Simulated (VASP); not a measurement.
Data:

```xyz
2
Lattice="2.9273 0.0000 0.0000 0.0000 2.9273 0.0000 0.0000 0.0000 2.9273" Properties=species:S:1:pos:R:3 pbc="T T T"
Ti     0.0000     0.0000     0.0000
Co     1.4637     1.4637     1.4637
```

Method: PBEsol GGA, VASP's PBE PAW potentials (set 64) (plane waves; VASP 6.6.1). Settings: 480 eV cut-off, 16×16×16 Γ-centred mesh, first-order Methfessel-Paxton smearing of 0.10 eV, potentials Ti_sv Co.

Each row applies one change to this cell, which was relaxed at other settings and keeps the small stress of the first row; at a fixed cut-off the stress holds a Pulay part, so it need not integrate to ΔE exactly. Stress is in GPa, positive when the cell is compressed.

```csv
change,ΔE (meV/atom),σxx,σyy,σzz,"largest shear component, with its sign (GPa)",largest force (eV/Å)
none,0.0,0.55,0.55,0.55,0.00,0.000
biaxial strain of +0.5 % in the xy plane,0.2,-1.31,-1.31,-1.41,0.00,0.000
biaxial strain of -0.5 % in the xy plane,1.3,2.57,2.57,2.66,0.00,0.000
biaxial strain of +1.0 % in the xy plane,1.8,-3.16,-3.16,-3.30,0.00,0.000
biaxial strain of -1.0 % in the xy plane,4.2,4.68,4.68,4.79,0.00,0.000
biaxial strain of +1.5 % in the xy plane,4.8,-4.93,-4.93,-5.03,0.00,0.000
biaxial strain of -1.5 % in the xy plane,8.7,6.92,6.92,6.94,0.00,0.000
biaxial strain of +2.0 % in the xy plane,9.2,-6.67,-6.67,-6.61,0.00,0.000
biaxial strain of -2.0 % in the xy plane,15.0,9.29,9.29,9.10,0.00,0.000
biaxial strain of +2.5 % in the xy plane,15.0,-8.36,-8.36,-8.04,0.00,0.000
biaxial strain of -2.5 % in the xy plane,23.1,11.79,11.79,11.29,0.00,0.000
biaxial strain of +3.0 % in the xy plane,…,…,…,…,…,…
biaxial strain of -3.0 % in the xy plane,…,…,…,…,…,…
```

### Question
Fill in the missing entries.

### Answer

- biaxial strain of +3.0 % in the xy plane, ΔE (meV/atom): 22.2
- biaxial strain of +3.0 % in the xy plane, σxx: -10.00
- biaxial strain of +3.0 % in the xy plane, σyy: -10.00
- biaxial strain of +3.0 % in the xy plane, σzz: -9.35
- biaxial strain of +3.0 % in the xy plane, largest shear component, with its sign (GPa): 0.00
- biaxial strain of +3.0 % in the xy plane, largest force (eV/Å): 0.000
- biaxial strain of -3.0 % in the xy plane, ΔE (meV/atom): 33.2
- biaxial strain of -3.0 % in the xy plane, σxx: 14.40
- biaxial strain of -3.0 % in the xy plane, σyy: 14.40
- biaxial strain of -3.0 % in the xy plane, σzz: 13.55
- biaxial strain of -3.0 % in the xy plane, largest shear component, with its sign (GPa): 0.00
- biaxial strain of -3.0 % in the xy plane, largest force (eV/Å): 0.000

Failed runs are left out, and for metals the shear rows, which the mesh's noise covers.

The compound is TiCo in the CsCl type structure. At small strains σzz changes slightly more than σxx, which means C11 < C12: at these settings the cubic cell is marginally unstable to a tetragonal distortion. In a metal this small difference is sensitive to the k-mesh and smearing, which were not varied here, so it should not be read as a property of real TiCo. The run is not spin-polarised, so no magnetic state was tried. The electron count is odd and the run is not spin-polarised, which forces a metal.
